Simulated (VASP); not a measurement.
# Ba2TeS (CuAu-ordered zincblende type (invented)) (P-4m2) in VASP: relaxation of the atoms with PBE

Aim: the relaxation of the atoms of Ba2TeS (CuAu-ordered zincblende type (invented)) with PBE.

Everything below comes from runs of VASP 6.6.1. Logs are shortened: lines on timing, memory, paths and dates and some standing lists are left out, and cuts for length are marked.

## Step 1: The cell of the first run

The structure is tetragonal, space group P-4m2 (No. 115). Conventional cell: a = 5.251 Å, b = 5.251 Å, c = 7.348 Å, α = 90.00°, β = 90.00°, γ = 90.00°. S (site symmetry -4m2) has 4 Ba at 3.07 Å within 4.0 Å. Te (site symmetry -4m2) has 4 Ba at 3.35 Å within 4.4 Å. Ba (site symmetry 2mm) has 2 S at 3.07 Å and 2 Te at 3.35 Å within 4.0 Å.

## Step 2: Relaxation of the atoms, PBE (strain zz of -0.005)

The input, INCAR:

```
SYSTEM = Ba2TeS
ALGO = Normal
EDIFF = 1E-6
EDIFFG = -0.002
ENCUT = 520
GGA = PE
IBRION = 2
ISIF = 2
ISMEAR = 0
LASPH = .TRUE.
LCHARG = .FALSE.
LREAL = .FALSE.
LWAVE = .FALSE.
NELM = 60
NSW = 50
PREC = Accurate
SIGMA = 0.01
```

The input, KPOINTS:

```
k-points
0
G
  4 4 4
  0 0 0
```

The input, POSCAR:

```
Ba2TeS
1.0
    5.2513255537      0.0000000000      0.0000000000
    0.0000000000      5.2513255537      0.0000000000
    0.0000000000      0.0000000000      7.3475470221
S Te Ba
1 1 2
Direct
    0.0000000000      0.0000000000      0.0000000000
    0.5000000000      0.5000000000      0.5000000000
    0.0000000000      0.5000000000      0.2171703139
    0.5000000000      0.0000000000      0.7828296861
```

Potentials or basis: VASP PAW PBE potentials, release 64 (S, Te, Ba_sv).

The run is started by

```sh
$ cat potpaw_PBE.64/S/POTCAR potpaw_PBE.64/Te/POTCAR potpaw_PBE.64/Ba_sv/POTCAR > POTCAR
$ mpirun -np 1 vasp_std > vasp.out
```

OUTCAR:

```text
SYSTEM = Ba2TeS
   EDIFF = 1E-6
   EDIFFG = -0.002
   ENCUT = 520
   GGA = PE
   IBRION = 2
   ISIF = 2
   ISMEAR = 0
   LASPH = .TRUE.
   LREAL = .FALSE.
   NELM = 60
   NSW = 50
   PREC = Accurate

 ion  position               nearest neighbor table
   1  0.000  0.000  0.000-   3 3.07   4 3.07   3 3.07   4 3.07
   2  0.500  0.500  0.500-   3 3.35   4 3.35   4 3.35   3 3.35
   3  0.000  0.500  0.217-   1 3.07   1 3.07   2 3.35   2 3.35
   4  0.500  0.000  0.783-   1 3.07   1 3.07   2 3.35   2 3.35

  LATTYP: Found a simple tetragonal cell.
 ALAT       =     5.2513255537
 C/A-ratio  =     1.3991794923

  Lattice vectors:

 A1 = (   5.2513255537,   0.0000000000,   0.0000000000)
 A2 = (   0.0000000000,   5.2513255537,   0.0000000000)
 A3 = (   0.0000000000,   0.0000000000,   7.3475470221)

Analysis of symmetry for initial positions (statically):
=====================================================================
 Subroutine PRICEL returns:
 Original cell was already a primitive cell.

 Routine SETGRP: Setting up the symmetry group for a
 simple tetragonal supercell.

 Subroutine GETGRP returns: Found  8 space group operations
 (whereof  8 operations were pure point group operations)
 out of a pool of 16 trial point group operations.

The static configuration has the point symmetry D_2d.

Analysis of symmetry for dynamics (positions and initial velocities):
=====================================================================
 Subroutine PRICEL returns:
 Original cell was already a primitive cell.

 Routine SETGRP: Setting up the symmetry group for a
 simple tetragonal supercell.

 Subroutine GETGRP returns: Found  8 space group operations
 (whereof  8 operations were pure point group operations)
 out of a pool of 16 trial point group operations.

The dynamic configuration has the point symmetry D_2d.

 Subroutine INISYM returns: Found  8 space group operations
 (whereof  8 operations are pure point group operations),
 and found     1 'primitive' translations

----------------------------------------------------------------------------------------

                                     Primitive cell

  volume of cell :     202.6190

  direct lattice vectors                    reciprocal lattice vectors
     5.251325554  0.000000000  0.000000000     0.190428110  0.000000000  0.000000000
     0.000000000  5.251325554  0.000000000     0.000000000  0.190428110  0.000000000
     0.000000000  0.000000000  7.347547022     0.000000000  0.000000000  0.136099844

[... 70 lines left out ...]
 SYSTEM =  Ba2TeS
   PREC   = accura    normal or accurate (medium, high low for compatibility)
   ISTART =      0    job   : 0-new  1-cont  2-samecut
   ICHARG =      2    charge: 1-file 2-atom 10-const
   ISPIN  =      1    spin polarized calculation?
   LNONCOLLINEAR =      F non collinear calculations
   LSORBIT =      F    spin-orbit coupling
   LASPH  =      T    aspherical Exc in radial PAW
   ENCUT  =  520.0 eV  38.22 Ry    6.18 a.u.   9.76  9.76 13.66*2*pi/ulx,y,z
   NELM   =     60;   NELMIN=  2; NELMDL= -5     # of ELM steps
   EDIFF  = 0.1E-05   stopping-criterion for ELM
   LREAL  =      F    real-space projection
   EDIFFG = -.2E-02   stopping-criterion for IOM
   NSW    =     50    number of steps for IOM
   IBRION =      2    ionic relax: 0-MD 1-quasi-New 2-CG
   NFREE  =      1    steps in history (QN), initial steepest desc. (CG)
   ISIF   =      2    stress and relaxation
   ISYM   =      2    0-nonsym 1-usesym 2-fastsym
   POTIM  = 0.5000    time-step for ionic-motion
   TEBEG  =    0.0;   TEEND  =   0.0 temperature during run
   PSTRESS=    0.0 pullay stress
   NELECT =      32.0000    total number of electrons
   NUPDOWN=      -1.0000    fix difference up-down
   EMIN   =  10.00;   EMAX   =-10.00  energy-range for DOS
   EFERMI =   0.00;   METHOD = LEGACY
   ISMEAR =     0;   SIGMA  =   0.01  broadening in eV -4-tet -1-fermi 0-gaus
   EFERMI_NEDOS =   21; number of points for ismear=-14 and -15
   IALGO  =     38    algorithm
   IMIX   =      4    mixing-type and parameters
     AMIX     =   0.40;   BMIX     =  1.00
     AMIX_MAG =   1.60;   BMIX_MAG =  1.00
  volume/ion in A,a.u.               =      50.65       341.84
  Fermi-wavevector in a.u.,A,eV,Ry     =   0.884908  1.672233 10.654205  0.783062
  Thomas-Fermi vector in A             =   2.005871
   LORBIT       =      0    0 simple, 1 ext, 2 COOP (PROOUT), +10 PAW based schemes
   GGA     = PE    functional components
   LHFCALC =     F    Hartree Fock is set to
   AEXX    =    0.0000 exact exchange contribution
   IVDW    =     0    specifies the selected vdW correction
   LEPSILON=     F    determine dielectric tensor
   LRPA    =     F    only Hartree local field effects (RPA)
 conjugate gradient relaxation of ions
 non-spin polarized calculation
 Gauss-broadening in eV      SIGMA  =   0.01
  energy-cutoff  :      520.00
  volume of cell :      202.62
 maximum number of plane-waves:      5508
 NGX is ok and might be reduce to    40
   NGX = 19   NGY = 19   NGZ = 27

--------------------------------------- Ionic step        1  -------------------------------------------

 number of electron      32.0000003 magnetization

 Free energy of the ion-electron system (eV)
  ---------------------------------------------------
  ext. energy  EPLUGINS =         0.00000000
  ---------------------------------------------------
  free energy    TOTEN  =       -17.75771344 eV

  energy without entropy =      -17.75771344  energy(sigma->0) =      -17.75771344

------------------------ aborting loop because EDIFF is reached ----------------------------------------

  FORCE on cell =-STRESS in cart. coord.  units (eV):
  Direction    XX          YY          ZZ          XY          YZ          ZX
  --------------------------------------------------------------------------------------
  -------------------------------------------------------------------------------------
  Total        0.5339068      0.5339068      0.5275722      0.0000000      0.0000000      0.0000000
  in kB        4.2217820      4.2217820      4.1716915      0.0000000      0.0000000      0.0000000
  external PRESSURE =       4.2050851 kB  Pullay stress =       0.0000000 kB
[... 63 lines left out ...]
--------------------------------------- Ionic step        3  -------------------------------------------

 number of electron      32.0000003 magnetization

 Free energy of the ion-electron system (eV)
  ---------------------------------------------------
  ext. energy  EPLUGINS =         0.00000000
  ---------------------------------------------------
  free energy    TOTEN  =       -17.75772080 eV

  energy without entropy =      -17.75772080  energy(sigma->0) =      -17.75772080

 E-fermi :   0.2719     XC(G=0):  -6.9923

 val. band max:        0.1779618061   @ k =   0.0000   0.0000   0.0000
 cond. band min:       2.4491141755   @ k =   0.0000   0.0000   0.0000
 fundamental gap:      2.2711523694
 Fermi energy:         0.2718959646

 k-point     1 :       0.0000    0.0000    0.0000
  band No.  band energies     occupation
      1     -26.4754      2.00000
      2     -26.4622      2.00000
      3     -12.0726      2.00000
      4     -11.7613      2.00000
      5     -11.7613      2.00000
      6     -11.6678      2.00000
[... 434 lines left out ...]
  FREE ENERGIE OF THE ION-ELECTRON SYSTEM (eV)
  ---------------------------------------------------
  free  energy   TOTEN  =       -17.7577207970 eV

  energy  without entropy=      -17.7577207970  energy(sigma->0) =      -17.75772080

 reached required accuracy - stopping structural energy minimisation
```

OSZICAR:

```text
N       E                     dE             d eps       ncg     rms          rms(c)
DAV:   1     0.233462962687E+03    0.23346E+03   -0.12362E+04   720   0.128E+03
DAV:   2     0.364196610329E+01   -0.22982E+03   -0.22172E+03   972   0.240E+02
DAV:   3    -0.182463031469E+02   -0.21888E+02   -0.21811E+02   992   0.829E+01
DAV:   4    -0.191568370769E+02   -0.91053E+00   -0.90926E+00  1072   0.152E+01
[... 16 lines left out ...]
   2 F= -.17757717E+02 E0= -.17757717E+02  d E =-.361358E-05
       N       E                     dE             d eps       ncg     rms          rms(c)
DAV:   1    -0.177577130135E+02    0.32092E-05   -0.29645E-03   740   0.270E-01    0.140E-02
DAV:   2    -0.177577203860E+02   -0.73725E-05   -0.85978E-05   892   0.531E-02    0.570E-03
DAV:   3    -0.177577207970E+02   -0.41092E-06   -0.40851E-06   824   0.959E-03
   3 F= -.17757721E+02 E0= -.17757721E+02  d E =-.735837E-05
```

It took 89 s on 1 thread of AMD EPYC 7R43 (Zen 3), shared host; peak memory 0.3 GiB.

What came out:

| Quantity | Value |
| --- | --- |
| Free energy | -17.7577 eV |
| Energy gained by relaxing | 0.0 meV/atom |
| Ionic steps | 3 |
| Pressure after relaxing | 0.4 GPa |
| Band gap on the k mesh | 2.27 eV |

Final structure:
```cif
data_structure
_symmetry_space_group_name_H-M 'P 1'
_symmetry_Int_Tables_number 1
_cell_length_a 5.2513
_cell_length_b 5.2513
_cell_length_c 7.3475
_cell_angle_alpha 90.000
_cell_angle_beta 90.000
_cell_angle_gamma 90.000
_cell_volume 202.62
loop_
_atom_site_label
_atom_site_type_symbol
_atom_site_fract_x
_atom_site_fract_y
_atom_site_fract_z
_atom_site_occupancy
S1 S 0.00000 0.00000 0.00000 1
Te1 Te 0.50000 0.50000 0.50000 1
Ba1 Ba 0.00000 0.50000 0.21735 1
Ba2 Ba 0.50000 0.00000 0.78265 1
```

Caveat: the cell differs from its parent crystal (strain zz of -0.005); spin-orbit coupling is left out, which moves the levels of the heavy elements. A k mesh can miss the band edges.
